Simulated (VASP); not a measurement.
Computed with PBE GGA, VASP's PBE PAW potentials (set 64) (plane waves; VASP).

Input for VASP

**KPOINTS**
```
Automatic mesh
0
Gamma
1 1 1
0 0 0
```

**POSCAR**
```
Ga31As31Se
1
   11.5222104212     0.0000000000     0.0000000000
    0.0000000000    11.5222104212     0.0000000000
    0.0000000000     0.0000000000    11.5222104212
Ga As Se
31 31 1
Direct
  0.5046301968   0.0044158973   0.0043246652
  0.7442446113   0.2436060257   0.0042640942
  0.7441624418   0.0044687373   0.2438659545
  0.0001094534   0.0006976319   0.0010071662
  0.2541619524   0.2544876137   0.0041261159
  0.4938937622   0.4941038579   0.0043139331
  0.7486422217   0.7490355697   0.0008837946
  0.2548069140   0.0047349691   0.2548494331
  0.7520737046   0.5018616087   0.2499802596
  0.4936588063   0.0043507671   0.4939490901
  0.7519836150   0.2499045220   0.5018410236
  0.7485414905   0.0005962812   0.7489522040
  0.9992001596   0.4986168468   0.0008943023
  0.2509237457   0.7500029930   0.0009316801
  0.0010256175   0.2495839760   0.2494543426
  0.2545482452   0.4939498748   0.2438533761
  0.4996776317   0.7510398786   0.2494243127
  0.9991861706   0.0005316256   0.4986298084
  0.2543031340   0.2434373450   0.4938671081
  0.5001147680   0.5017721324   0.5019514723
  0.7489158677   0.7519994870   0.4986055241
  0.2508822068   0.0006593147   0.7502114885
  0.4996944838   0.2495495174   0.7510125361
  0.7489054515   0.4988585109   0.7517260257
  0.0008028197   0.7507347969   0.2491719985
  0.0018324571   0.4988706623   0.4986617951
  0.2506480814   0.7490025991   0.4985953511
  0.0008913869   0.2490987835   0.7505240366
  0.2508564935   0.4984812877   0.7490067188
  0.4991303675   0.7507185156   0.7506838577
  0.0004685409   0.7503616014   0.7504783323
  0.6129469292   0.1349842129   0.1347309350
  0.8728597387   0.3725330980   0.1248287888
  0.8729838535   0.1248892695   0.3725827052
  0.1259774196   0.1247250725   0.1248040674
  0.3847727869   0.3627582544   0.1345037662
  0.6226858907   0.6227443443   0.1249344938
  0.8741807905   0.8749109539   0.1248543021
  0.3855578669   0.1354628218   0.3625197171
  0.8758033598   0.6258134569   0.3751198897
  0.6225481102   0.1248135214   0.6226363335
  0.8758315879   0.3752444083   0.6256279649
  0.8743702374   0.1246273063   0.8747727689
  0.1250413512   0.6241604531   0.1248388715
  0.3748233991   0.8760267236   0.1247750490
  0.1266814067   0.3741473134   0.3740953731
  0.3750730619   0.6227781029   0.3725600293
  0.6242237530   0.8768506422   0.3740412150
  0.1250086363   0.1245733561   0.6241685435
  0.3748641701   0.3723768387   0.6226147058
  0.6253378585   0.6258333465   0.6255972416
  0.8746328547   0.8750738559   0.6245682156
  0.3747607853   0.1247370758   0.8758943122
  0.6244220107   0.3742697914   0.8766308071
  0.8746720390   0.6245801478   0.8752067595
  0.1251872485   0.8751137400   0.3742280416
  0.1251304510   0.6245155881   0.6246079417
  0.3747241588   0.8748928524   0.6241462804
  0.1249804977   0.3744302267   0.8749651142
  0.3747585775   0.6241806094   0.8748975441
  0.6243981926   0.8749662816   0.8750906693
  0.1253118497   0.8751728295   0.8753897244
  0.6251053276   0.3748982744   0.3748620273
```

### INCAR
```
ISMEAR  =  0
SIGMA  =  0.05   # width (eV)
LWAVE  =  .FALSE.
PREC  =  Normal
MAGMOM  =  63*0.0317
EDIFF  =  1E-6
LASPH  =  .TRUE.   # aspherical one-centre terms
NUPDOWN  =  2
ISPIN  =  2   # spin-polarised
ENCUT  =  400
NELM  =  100
NELECT  =  256.0
LCHARG  =  .FALSE.
LMAXMIX  =  4
SYSTEM  =  Ga31As31Se
NELMIN  =  4
ISYM  =  0
ALGO  =  Fast   # Davidson, then RMM-DIIS
LHYPERFINE  =  .TRUE.
LREAL  =  Auto   # projection in real space or not
LORBIT  =  11
GGA  =  PE   # PBE
```

POTCAR, in this order: Ga As Se (PBE.64 set). Program: vasp_gam. Read from the step before: WAVECAR.

Output

OSZICAR:
```
       N       E                     dE             d eps       ncg     rms          rms(c)
DAV:   1    -0.248808417901E+03   -0.24881E+03   -0.19921E-05   790   0.856E-03    0.353E-03
RMM:   2    -0.248808417429E+03    0.47156E-06   -0.23805E-06   439   0.266E-03    0.162E-03
RMM:   3    -0.248808417381E+03    0.48085E-07   -0.78883E-07   447   0.130E-03    0.900E-04
RMM:   4    -0.248808417396E+03   -0.15249E-07   -0.18595E-07   249   0.635E-04
   1 F= -.24880842E+03 E0= -.24879344E+03  d E =-.299577E-01  mag=     2.0000
```

File OUTCAR:
```
------------------------ aborting loop because EDIFF is reached ----------------------------------------
  FORCE on cell =-STRESS in cart. coord.  units (eV):
  Direction    XX          YY          ZZ          XY          YZ          ZX
  --------------------------------------------------------------------------------------
  Total       19.7805033     19.7314909     19.9105924      1.1340005      0.9746376      0.9048546
  in kB       20.7176510     20.6663166     20.8539034      1.1877265      1.0208133      0.9477242
  external PRESSURE =      20.7459570 kB  Pullay stress =       0.0000000 kB
  volume of cell :     1529.70
      direct lattice vectors                 reciprocal lattice vectors
    11.522210421  0.000000000  0.000000000     0.086788903  0.000000000  0.000000000
     0.000000000 11.522210421  0.000000000     0.000000000  0.086788903  0.000000000
     0.000000000  0.000000000 11.522210421     0.000000000  0.000000000  0.086788903
 POSITION                                       TOTAL-FORCE (eV/Angst)
 -----------------------------------------------------------------------------------
      5.81446      0.05088      0.04983         0.001260     -0.006582     -0.000226
      8.57534      2.80688      0.04913        -0.000065     -0.004309     -0.010845
      8.57440      0.05149      2.80987         0.000862     -0.001628     -0.002608
      0.00126      0.00804      0.01160        -0.002048      0.005875     -0.002158
      2.92851      2.93226      0.04754        -0.005945      0.004765     -0.003704
      5.69075      5.69317      0.04971        -0.003815     -0.002377     -0.008840
      8.62601      8.63055      0.01018         0.002891     -0.006539     -0.011652
      2.93594      0.05456      2.93643        -0.008201      0.006605     -0.004641
      8.66555      5.78256      2.88033         0.005420      0.000633      0.004522
      5.68804      0.05013      5.69139        -0.012182     -0.002515      0.007576
      8.66451      2.87945      5.78232         0.008890      0.007219      0.006396
      8.62485      0.00687      8.62958         0.003277      0.002516      0.000615
     11.51299      5.74517      0.01030        -0.006009      0.000112     -0.009776
      2.89120      8.64169      0.01074         0.003486     -0.000496      0.003167
      0.01182      2.87576      2.87427         0.003001     -0.007602     -0.004020
      2.93296      5.69139      2.80973        -0.008828      0.008565      0.003458
      5.75739      8.65364      2.87392        -0.006199     -0.000094     -0.001097
     11.51283      0.00613      5.74532        -0.001932     -0.000521     -0.000351
      2.93013      2.80494      5.69044        -0.003488     -0.000382      0.002872
      5.76243      5.78152      5.78359         0.000093      0.005921      0.003850
      8.62917      8.66470      5.74504        -0.003641     -0.004777      0.007499
      2.89072      0.00760      8.64409         0.005938      0.005331     -0.005533
      5.75758      2.87536      8.65332        -0.003876     -0.002581     -0.000050
      8.62905      5.74795      8.66155         0.006065      0.003674      0.004132
      0.00925      8.65012      2.87101         0.011984      0.007750      0.005810
      0.02111      5.74809      5.74569         0.007213     -0.002109      0.004614
      2.88802      8.63017      5.74492         0.001818     -0.006393     -0.001665
      0.01027      2.87017      8.64770         0.000304      0.000826      0.013266
      2.89042      5.74361      8.63021        -0.001097     -0.000832     -0.008164
      5.75109      8.64994      8.64954         0.007841      0.004082      0.006875
      0.00540      8.64582      8.64717        -0.007810     -0.011181     -0.006009
      7.06250      1.55532      1.55240         0.005108     -0.007764     -0.002320
     10.05727      4.29240      1.43830        -0.001712     -0.000182     -0.003700
     10.05870      1.43900      4.29298         0.005829     -0.004952      0.003695
      1.45154      1.43711      1.43802         0.006140     -0.004014     -0.003753
      4.43343      4.17978      1.54978         0.000370      0.010713     -0.002846
      7.17472      7.17539      1.43952         0.002200      0.001991     -0.000861
     10.07250     10.08091      1.43860         0.003593     -0.009774     -0.009934
      4.44248      1.56083      4.17703        -0.009966     -0.003263      0.011790
     10.09119      7.21075      4.32221         0.006329      0.005469      0.014586
      7.17313      1.43813      7.17415         0.002250     -0.002028      0.008301
     10.09152      4.32365      7.20862         0.002464      0.009610      0.007465
     10.07468      1.43598     10.07932        -0.000547     -0.002112     -0.007904
      1.44075      7.19171      1.43842        -0.008245      0.002969     -0.006527
      4.31879     10.09376      1.43768        -0.004583     -0.000507     -0.003761
      1.45965      4.31100      4.31041        -0.003525      0.006227      0.008920
      4.32167      7.17578      4.29272        -0.002465      0.000997      0.000887
      7.19244     10.10326      4.30978        -0.001755     -0.014122      0.005657
      1.44038      1.43536      7.19180        -0.009540     -0.000559      0.005126
      4.31926      4.29060      7.17390         0.002933      0.002466      0.004051
      7.20527      7.21098      7.20826         0.008871      0.004574      0.012219
     10.07770     10.08279      7.19641         0.001890     -0.002790     -0.001105
      4.31807      1.43725     10.09224         0.002358     -0.001012     -0.000282
      7.19472      4.31242     10.10072        -0.001938      0.000535     -0.013079
     10.07816      7.19654     10.08432        -0.004146     -0.000191     -0.005106
      1.44243     10.08324      4.31193         0.002713     -0.001345      0.009070
      1.44178      7.19580      7.19686         0.000220      0.002324     -0.005210
      4.31765     10.08070      7.19154        -0.002645     -0.012079      0.002178
      1.44005      4.31426     10.08153         0.005627      0.002140     -0.000734
      4.31805      7.19194     10.08075         0.000497      0.003549     -0.011815
      7.19445     10.08155     10.08298         0.003660      0.003558     -0.004262
      1.44387     10.08393     10.08642        -0.002465      0.002182     -0.007690
      7.20260      4.31966      4.31924        -0.004729      0.004432      0.003631
 -----------------------------------------------------------------------------------
    total drift:                                0.175730      0.211743      0.227303
  FREE ENERGIE OF THE ION-ELECTRON SYSTEM (eV)
  ---------------------------------------------------
  free  energy   TOTEN  =      -248.8084173963 eV

  energy  without entropy=     -248.7784596798  energy(sigma->0) =     -248.79343854

 total charge

# of ion       s       p       d       tot
------------------------------------------
    1        1.082   1.125   0.122   2.329
    2        1.080   1.122   0.122   2.323
    3        1.080   1.122   0.122   2.323
    4        1.076   1.138   0.125   2.339
    5        1.082   1.126   0.122   2.330
    6        1.080   1.121   0.122   2.323
    7        1.079   1.131   0.123   2.333
    8        1.083   1.123   0.121   2.327
    9        1.077   1.101   0.129   2.307
   10        1.080   1.121   0.122   2.323
   11        1.077   1.101   0.129   2.307
   12        1.079   1.131   0.123   2.332
   13        1.079   1.131   0.123   2.333
   14        1.076   1.138   0.125   2.339
   15        1.079   1.142   0.125   2.346
   16        1.080   1.121   0.122   2.322
   17        1.079   1.141   0.125   2.345
   18        1.079   1.131   0.123   2.334
   19        1.080   1.121   0.121   2.322
   20        1.077   1.100   0.128   2.306
   21        1.076   1.134   0.124   2.335
...
```
(Selected blocks of OUTCAR.)

File OUTCAR:
```
 val. band max:        2.4660691215   @ k =   0.0000   0.0000   0.0000

 cond. band min:       2.4458064346   @ k =   0.0000   0.0000   0.0000


 Fermi energy:         2.6960031092

 spin component 1

 k-point     1 :       0.0000    0.0000    0.0000
  band No.  band energies     occupation
      1     -10.7244      1.00000
      2      -9.9701      1.00000
      3      -9.2717      1.00000
      4      -9.2700      1.00000
      5      -9.2314      1.00000
      6      -9.2287      1.00000
      7      -9.1927      1.00000
      8      -9.0713      1.00000
      9      -8.6848      1.00000
     10      -8.6826      1.00000
     11      -8.6724      1.00000
     12      -8.6709      1.00000
     13      -8.6683      1.00000
     14      -8.6502      1.00000
     15      -8.6477      1.00000
     16      -8.6459      1.00000
     17      -8.6294      1.00000
     18      -8.6268      1.00000
     19      -8.6258      1.00000
     20      -8.5967      1.00000
     21      -8.4216      1.00000
     22      -8.4187      1.00000
     23      -8.2895      1.00000
     24      -7.9544      1.00000
     25      -7.9529      1.00000
     26      -7.9208      1.00000
     27      -7.8950      1.00000
     28      -7.8881      1.00000
     29      -7.8661      1.00000
     30      -7.8648      1.00000
     31      -7.6330      1.00000
     32      -7.6270      1.00000
     33      -4.3458      1.00000
     34      -4.3449      1.00000
     35      -4.3213      1.00000
     36      -4.2045      1.00000
     37      -4.2036      1.00000
     38      -4.1206      1.00000
     39      -4.0960      1.00000
     40      -4.0938      1.00000
     41      -4.0918      1.00000
     42      -4.0803      1.00000
     43      -4.0695      1.00000
     44      -4.0689      1.00000
     45      -3.7880      1.00000
     46      -3.3259      1.00000
     47      -3.3098      1.00000
     48      -3.3091      1.00000
     49      -3.2489      1.00000
...
```

The cell is charged, with a uniform compensating background.  The supercell is sampled at Γ alone, which is coarse: total energies, pressure and levels can be off, energies of defects by several tenths of an eV.

The cell is a supercell with a defect, built from GaAs (zinc blende): Se_As-vac_Ga, charge -2. NUPDOWN = 2 holds it in a triplet, which is an excited state here: the highest filled spin-up level (2.466 eV) lies above the lowest empty spin-down level (2.446 eV), so the "band max" and "band min" above don't give a gap. With its even number of electrons, the defect is expected to have a closed-shell singlet as its ground state.
